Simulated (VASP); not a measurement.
# LuSe (I4/mmm) in VASP: further runs

LuSe is run at these levels: PBEsol; tasks: single point.

All numbers are computed with VASP 6.6.1; they aren't measurements. Logs are shortened: lines on timing, memory, paths and dates and some standing lists are left out, and cuts for length are marked.

## (1) The cell of the first run

It takes space group I4/mmm (No. 139, tetragonal). The conventional cell has a = 3.856 Å, b = 3.856 Å, c = 5.908 Å, α = 90.00°, β = 90.00°, γ = 90.00°. Within 3.6 Å of Lu (site symmetry 4/mmm) lie 6 Se at 2.73 to 2.95 Å. Se (site symmetry 4/mmm) has 6 Lu at 2.73 to 2.95 Å within 3.6 Å.

## (2) Single point, PBEsol (21.96 Å³/atom)

Contents of INCAR:

```
SYSTEM = LuSe
PREC = Accurate ; ENCUT = 520
EDIFF = 1E-6 ; ISMEAR = 0
SIGMA = 0.15 ; LREAL = .FALSE.
LASPH = .TRUE. ; NELM = 100
ALGO = Normal ; ISIF = 2
LWAVE = .FALSE. ; LCHARG = .FALSE.
GGA = PS ; NBANDS = 22
```

Contents of KPOINTS:

```
Automatic mesh
0
G
  16 16 16
  0 0 0
```

Contents of POSCAR:

```
LuSe
1.0
    0.0000000000      2.7263898422      2.9540433941
    2.7263898422      0.0000000000      2.9540433941
    2.7263898422      2.7263898422      0.0000000000
Lu Se
1 1
Direct
    0.5000000000      0.5000000000      0.5000000000
    0.0000000000      0.0000000000      0.0000000000
```

Potentials or basis: VASP PAW PBE potentials, release 64 (Lu, Se).

Command:

```
$ cat potpaw_PBE.64/Lu/POTCAR potpaw_PBE.64/Se/POTCAR > POTCAR
$ mpirun -np 1 vasp_std > vasp.out
```

OUTCAR:

```text
SYSTEM = LuSe
   PREC = Accurate
   ENCUT = 520
   EDIFF = 1E-6
   ISMEAR = 0
   LREAL = .FALSE.
   LASPH = .TRUE.
   NELM = 100
   ISIF = 2
   GGA = PS

 ion  position               nearest neighbor table
   1  0.500  0.500  0.500-   2 2.73   2 2.73   2 2.73   2 2.73   2 2.95   2 2.95
   2  0.000  0.000  0.000-   1 2.73   1 2.73   1 2.73   1 2.73   1 2.95   1 2.95

  LATTYP: Found a body centered tetragonal cell.
 ALAT       =     3.8556974912
 C/A-ratio  =     1.5323003949

  Lattice vectors:

 A1 = (  -2.7263898422,   0.0000000000,   2.9540433941)
 A2 = (   2.7263898422,   0.0000000000,   2.9540433941)
 A3 = (   0.0000000000,   2.7263898422,  -2.9540433941)

Analysis of symmetry for initial positions (statically):
=====================================================================
 Subroutine PRICEL returns:
 Original cell was already a primitive cell.

 Routine SETGRP: Setting up the symmetry group for a
 body centered tetragonal supercell.

 Subroutine GETGRP returns: Found 16 space group operations
 (whereof 16 operations were pure point group operations)
 out of a pool of 16 trial point group operations.

The static configuration has the point symmetry D_4h.

Analysis of symmetry for dynamics (positions and initial velocities):
=====================================================================
 Subroutine PRICEL returns:
 Original cell was already a primitive cell.

 Routine SETGRP: Setting up the symmetry group for a
 body centered tetragonal supercell.

 Subroutine GETGRP returns: Found 16 space group operations
 (whereof 16 operations were pure point group operations)
 out of a pool of 16 trial point group operations.

The dynamic configuration has the point symmetry D_4h.

 Subroutine INISYM returns: Found 16 space group operations
 (whereof 16 operations are pure point group operations),
 and found     1 'primitive' translations

----------------------------------------------------------------------------------------

                                     Primitive cell

  volume of cell :      43.9160

  direct lattice vectors                    reciprocal lattice vectors
     0.000000000  2.726389842  2.954043394    -0.183392702  0.183392702  0.169259531
     2.726389842  0.000000000  2.954043394     0.183392702 -0.183392702  0.169259531
     2.726389842  2.726389842  0.000000000     0.183392702  0.183392702 -0.169259531

  length of vectors
     4.019897256  4.019897256  3.855697491     0.309700751  0.309700751  0.309700751

  position of ions in fractional coordinates (direct lattice)
     0.500000000  0.500000000  0.500000000
     0.000000000  0.000000000  0.000000000

  ion indices of the primitive-cell ions
   primitive index   ion index
                 1           1
                 2           2

----------------------------------------------------------------------------------------

 KPOINTS: Automatic mesh

Automatic generation of k-mesh.
 Grid dimensions read from file:
 generate k-points for:   16   16   16

 Generating k-lattice:

  Cartesian coordinates                     Fractional coordinates (reciprocal lattice)
    -0.011462044  0.011462044  0.010578721     0.062500000  0.000000000  0.000000000
     0.011462044 -0.011462044  0.010578721     0.000000000  0.062500000  0.000000000
     0.011462044  0.011462044 -0.010578721     0.000000000  0.000000000  0.062500000

  Length of vectors
     0.019356297  0.019356297  0.019356297

  Shift w.r.t. Gamma in fractional coordinates (k-lattice)
     0.000000000  0.000000000  0.000000000

 Subroutine IBZKPT returns following result:
 ===========================================

 Found    349 irreducible k-points:

 Following reciprocal coordinates:
            Coordinates               Weight
  0.000000  0.000000  0.000000      1.000000
  0.062500  0.000000  0.000000      8.000000
  0.125000  0.000000  0.000000      8.000000
  0.187500  0.000000  0.000000      8.000000
  0.250000  0.000000  0.000000      8.000000
  0.312500  0.000000  0.000000      8.000000
[... 16 lines left out ...]
 -0.125000  0.062500  0.000000      8.000000
 -0.062500  0.062500  0.000000      4.000000
 [... further k-points ...]
   k-points           NKPTS =    349   k-points in BZ     NKDIM =    349   number of bands    NBANDS=     22
   number of dos      NEDOS =    301   number of ions     NIONS =      2
   total plane-waves  NPLWV =  27000
   dimension x,y,z NGX =    30 NGY =   30 NGZ =   30
   dimension x,y,z NGXF=    60 NGYF=   60 NGZF=   60
   ions per type =               1   1
   NGX,Y,Z   is equivalent  to a cutoff of  12.41, 12.41, 12.94 a.u.
   NGXF,Y,Z  is equivalent  to a cutoff of  24.81, 24.81, 25.87 a.u.
 SYSTEM =  LuSe
   PREC   = accura    normal or accurate (medium, high low for compatibility)
   ISTART =      0    job   : 0-new  1-cont  2-samecut
   ICHARG =      2    charge: 1-file 2-atom 10-const
   ISPIN  =      1    spin polarized calculation?
   LNONCOLLINEAR =      F non collinear calculations
   LSORBIT =      F    spin-orbit coupling
   LASPH  =      T    aspherical Exc in radial PAW
   ENCUT  =  520.0 eV  38.22 Ry    6.18 a.u.   7.47  7.47  7.17*2*pi/ulx,y,z
   NELM   =    100;   NELMIN=  2; NELMDL= -5     # of ELM steps
   EDIFF  = 0.1E-05   stopping-criterion for ELM
   LREAL  =      F    real-space projection
   EDIFFG = 0.1E-04   stopping-criterion for IOM
   NSW    =      0    number of steps for IOM
   IBRION =     -1    ionic relax: 0-MD 1-quasi-New 2-CG
   NFREE  =      0    steps in history (QN), initial steepest desc. (CG)
   ISIF   =      2    stress and relaxation
   ISYM   =      2    0-nonsym 1-usesym 2-fastsym
   POTIM  = 0.5000    time-step for ionic-motion
   TEBEG  =    0.0;   TEEND  =   0.0 temperature during run
   PSTRESS=    0.0 pullay stress
   NELECT =      31.0000    total number of electrons
   NUPDOWN=      -1.0000    fix difference up-down
   EMIN   =  10.00;   EMAX   =-10.00  energy-range for DOS
   EFERMI =   0.00;   METHOD = LEGACY
   ISMEAR =     0;   SIGMA  =   0.15  broadening in eV -4-tet -1-fermi 0-gaus
   EFERMI_NEDOS =   21; number of points for ismear=-14 and -15
   IALGO  =     38    algorithm
   IMIX   =      4    mixing-type and parameters
     AMIX     =   0.40;   BMIX     =  1.00
     AMIX_MAG =   1.60;   BMIX_MAG =  1.00
  volume/ion in A,a.u.               =      21.96       148.18
  Fermi-wavevector in a.u.,A,eV,Ry     =   1.457654  2.754567 28.909052  2.124755
  Thomas-Fermi vector in A             =   2.574430
   LORBIT       =      0    0 simple, 1 ext, 2 COOP (PROOUT), +10 PAW based schemes
   GGA     = PS    functional components
   LHFCALC =     F    Hartree Fock is set to
   AEXX    =    0.0000 exact exchange contribution
   IVDW    =     0    specifies the selected vdW correction
   LEPSILON=     F    determine dielectric tensor
   LRPA    =     F    only Hartree local field effects (RPA)
 non-spin polarized calculation
 Gauss-broadening in eV      SIGMA  =   0.15
  energy-cutoff  :      520.00
  volume of cell :       43.92
 maximum number of plane-waves:      1208
 NGX is ok and might be reduce to    30
   NGX = 15   NGY = 15   NGZ = 15

 number of electron      30.9999991 magnetization

 Free energy of the ion-electron system (eV)
  ---------------------------------------------------
  ext. energy  EPLUGINS =         0.00000000
  ---------------------------------------------------
  free energy    TOTEN  =       -11.93029280 eV

  energy without entropy =      -11.91932657  energy(sigma->0) =      -11.92480969

 E-fermi :   5.6364     XC(G=0): -11.1710

 val. band max:        5.6271537701   @ k =  -0.3125   0.1875   0.4375
 cond. band min:       5.6365168640   @ k =  -0.1875  -0.0000   0.0625
 fundamental gap:      0.0093630938
 Fermi energy:         5.6363852791

 k-point     1 :       0.0000    0.0000    0.0000
  band No.  band energies     occupation
      1     -51.7044      2.00000
      2     -22.3842      2.00000
      3     -22.3700      2.00000
      4     -22.3700      2.00000
      5     -10.1803      2.00000
      6      -0.5895      2.00000
[... 14 lines left out ...]
     21       6.7944      0.00000
     22      12.1758      0.00000

 k-point     2 :       0.0625    0.0000    0.0000
  band No.  band energies     occupation
      1     -51.7042      2.00000
      2     -22.3871      2.00000
      3     -22.3757      2.00000
      4     -22.3701      2.00000
      5     -10.1387      2.00000
      6      -0.5958      2.00000
[... 14 lines left out ...]
     21       7.0461      0.00000
     22      12.3600      0.00000

 k-point     3 :       0.1250    0.0000    0.0000
  band No.  band energies     occupation
      1     -51.7036      2.00000
      2     -22.4035      2.00000
      3     -22.3834      2.00000
      4     -22.3702      2.00000
      5     -10.0179      2.00000
      6      -0.6210      2.00000
[... 14 lines left out ...]
     21       7.7297      0.00000
     22      12.8612      0.00000

 k-point     4 :       0.1875    0.0000    0.0000
  band No.  band energies     occupation
      1     -51.7029      2.00000
      2     -22.4341      2.00000
      3     -22.3885      2.00000
      4     -22.3703      2.00000
      5      -9.8299      2.00000
      6      -0.6808      2.00000
[... 14 lines left out ...]
     21       8.6475      0.00000
     22      13.3612      0.00000

 k-point     5 :       0.2500    0.0000    0.0000
  band No.  band energies     occupation
      1     -51.7019      2.00000
      2     -22.4707      2.00000
      3     -22.3936      2.00000
      4     -22.3704      2.00000
      5      -9.5951      2.00000
      6      -0.8373      2.00000
[... 417 lines left out ...]
 k-point    22 :      -0.1875    0.0625    0.0000
  band No.  band energies     occupation
      1     -51.7023      2.00000
      2     -22.4542      2.00000
      3     -22.3958      2.00000
      4     -22.3671      2.00000
      5      -9.6913      2.00000
      6      -0.7466      2.00000
[... 14 lines left out ...]
     21       9.5140      0.00000
     22      13.4346      0.00000

 k-point    23 :      -0.1250    0.0625    0.0000
  band No.  band energies     occupation
      1     -51.7032      2.00000
      2     -22.4198      2.00000
      3     -22.3912      2.00000
      4     -22.3676      2.00000
      5      -9.9019      2.00000
      6      -0.6515      2.00000
[... 14 lines left out ...]
     21       8.5802      0.00000
     22      13.2341      0.00000

 k-point    24 :      -0.0625    0.0625    0.0000
  band No.  band energies     occupation
      1     -51.7038      2.00000
      2     -22.3925      2.00000
      3     -22.3877      2.00000
      4     -22.3686      2.00000
      5     -10.0564      2.00000
      6      -0.6123      2.00000
[... 14 lines left out ...]
     21       7.6843      0.00000
     22      12.6869      0.00000

 [... further k-points ...]

------------------------ aborting loop because EDIFF is reached ----------------------------------------

  FORCE on cell =-STRESS in cart. coord.  units (eV):
  Direction    XX          YY          ZZ          XY          YZ          ZX
  --------------------------------------------------------------------------------------
  -------------------------------------------------------------------------------------
  Total        1.0999202      1.0999202     -2.3862385      0.0000000      0.0000000     -0.0000000
  in kB       40.1281359     40.1281359    -87.0565900      0.0000000      0.0000000     -0.0000000
  external PRESSURE =      -2.2667727 kB  Pullay stress =       0.0000000 kB

 VOLUME and BASIS-vectors are now :
 -----------------------------------------------------------------------------
  energy-cutoff  :      520.00
  volume of cell :       43.92
      direct lattice vectors                 reciprocal lattice vectors
     0.000000000  2.726389842  2.954043394    -0.183392702  0.183392702  0.169259531
     2.726389842  0.000000000  2.954043394     0.183392702 -0.183392702  0.169259531
     2.726389842  2.726389842  0.000000000     0.183392702  0.183392702 -0.169259531

 POSITION                                       TOTAL-FORCE (eV/Angst)
 -----------------------------------------------------------------------------------
      2.72639      2.72639      2.95404         0.000000     -0.000000     -0.000000
      0.00000      0.00000      0.00000        -0.000000      0.000000      0.000000
 -----------------------------------------------------------------------------------
    total drift:                                0.000000     -0.000000      0.000000

  FREE ENERGIE OF THE ION-ELECTRON SYSTEM (eV)
  ---------------------------------------------------
  free  energy   TOTEN  =       -11.9302928026 eV

  energy  without entropy=      -11.9193265722  energy(sigma->0) =      -11.92480969
```

It took 11 min on 1 thread of Intel Xeon 8259CL, shared host; peak memory 0.48 GiB.

What came out:

```
Free energy            : -11.9303 eV
Pressure               : -0.2 GPa
Band gap on the k mesh : zero (an odd number of electrons rules out a gap without spin polarisation)
```

Levels at points of the mesh, in eV from the Fermi level:
| k point | band 14 | band 15 | band 16 | band 17 | band 18 | band 19 |
| --- | --- | --- | --- | --- | --- | --- |
| (0.00, 0.00, 0.00) | -2.86 | -2.86 | -0.70 | -0.44 | 0.05 | 0.05 |
| (0.50, 0.00, 0.00) | -5.16 | -5.15 | 1.51 | 2.58 | 2.60 | 2.87 |
| (0.50, 0.50, 0.00) | -3.76 | -3.76 | -2.37 | 1.28 | 1.79 | 3.71 |
| (0.50, 0.00, 0.50) | -4.19 | -4.09 | -2.35 | 0.91 | 2.14 | 3.28 |

Caveat: the stress differs along the axes, from -9 to 4 GPa; the PAW data sets were made with another functional, which shifts forces and pressure a little; spin-orbit coupling is left out, which moves the levels of the heavy elements.

## (3) Single point, PBEsol (21.96 Å³/atom)

Contents of INCAR:

```
PREC     = Accurate       # precision mode
ENCUT    = 520            # plane-wave cutoff, eV
EDIFF    = 1E-6           # SCF threshold, eV
ISMEAR   = 0              # smearing method
SIGMA    = 0.15           # smearing width, eV
LREAL    = F              # projectors in reciprocal space
LASPH    = T              # aspherical terms in the spheres
NELM     = 80             # most SCF steps
ALGO     = Normal         # electronic algorithm
ISIF     = 2              # what is computed and relaxed
LWAVE    = F              # write WAVECAR
LCHARG   = F              # write CHGCAR
GGA      = PS             # functional
NBANDS   = 22             # bands
```

Contents of KPOINTS:

```
Automatic mesh
0
Gamma
  16 16 16
```

Contents of POSCAR:

```
LuSe
1.0
    0.0000000000      2.8505466175      2.7023181934
    2.8505466175      0.0000000000      2.7023181934
    2.8505466175      2.8505466175      0.0000000000
Lu Se
1 1
Direct
    0.5000000000      0.5000000000      0.5000000000
    0.0000000000      0.0000000000      0.0000000000
```

Potentials or basis: VASP PAW PBE potentials, release 64 (Lu, Se).

Command:

```
$ cat potpaw_PBE.64/Lu/POTCAR potpaw_PBE.64/Se/POTCAR > POTCAR
$ mpirun -np 1 vasp_std > vasp.out
```

Run time: 9.1 min. Hardware: 1 thread of Intel Xeon 8259CL, shared host; peak memory 0.48 GiB.

It converged, with:

```
Free energy            : -11.9778 eV
Pressure               : -1.2 GPa
Band gap on the k mesh : zero (an odd number of electrons rules out a gap without spin polarisation)
```

Stress tensor (GPa, compression positive):
```
-4.94  0.00  0.00
 0.00 -4.94  0.00
 0.00  0.00  6.41
```

Levels at points of the mesh, in eV from the Fermi level:
```tsv
k point	band 14	band 15	band 16	band 17	band 18	band 19
(0.00, 0.00, 0.00)	-2.98	-2.85	-0.38	-0.38	-0.15	0.11
(0.50, 0.00, 0.00)	-5.15	-5.15	1.53	2.49	2.66	2.79
(0.50, 0.50, 0.00)	-4.22	-4.22	-2.38	0.97	2.07	3.64
(0.50, 0.00, 0.50)	-3.96	-3.94	-2.36	1.01	1.96	3.54
```

Caveat: the stress differs along the axes, from -5 to 6 GPa; the PAW data sets were made with another functional, which shifts forces and pressure a little; spin-orbit coupling is left out, which moves the levels of the heavy elements.

[end of part 1 of 3]

The gap in the log of VASP goes by the Fermi energy; the results here count the filled bands.